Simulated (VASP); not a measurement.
Consider the following.

```
CELL_PARAMETERS angstrom
      3.91047     0.00000     0.00000
      0.00000     3.91047     0.00000
      0.00000     0.00000     3.91047
ATOMIC_POSITIONS crystal
  Tl 0.00000 0.00000 0.00000
  Br 0.50000 0.50000 0.50000
```

The numbers are results of PBEsol GGA, VASP's PBE PAW potentials (set 64) (plane waves; VASP), not measurements. Run with 480 eV cut-off, 6×6×6 Γ-centred mesh, Gaussian smearing of 0.050 eV, potentials Tl_d Br. Spin-orbit coupling is left out, though it can lower the Tl 6p conduction band markedly, so the gaps and the pressure at which they close are those of the scalar-relativistic level.

Each relaxation starts from this cell; other phases were not tried.

Question: The cell is relaxed at 10 GPa. What happens?

Answer: The volume per atom goes from 29.90 to 24.24 Å³ (-18.9 %), and the cell becomes a = b = c = 3.646 Å, α = β = γ = 90.00°, space group Pm-3m. The gap on the mesh goes from 1.58 to 0.57 eV.

Question: The cell is relaxed at 20 GPa. What happens?

Answer: The volume per atom goes from 29.90 to 21.60 Å³ (-27.8 %), and the cell becomes a = 3.509 Å, b = 3.509 Å, c = 3.509 Å, α = 90.00°, β = 90.00°, γ = 90.00°, space group Pm-3m. The gap on the mesh, 1.58 eV at the start, closes.

Failed runs are left out, and for metals the shear rows, which the mesh's noise covers.

The compound is TlBr in the CsCl type structure.
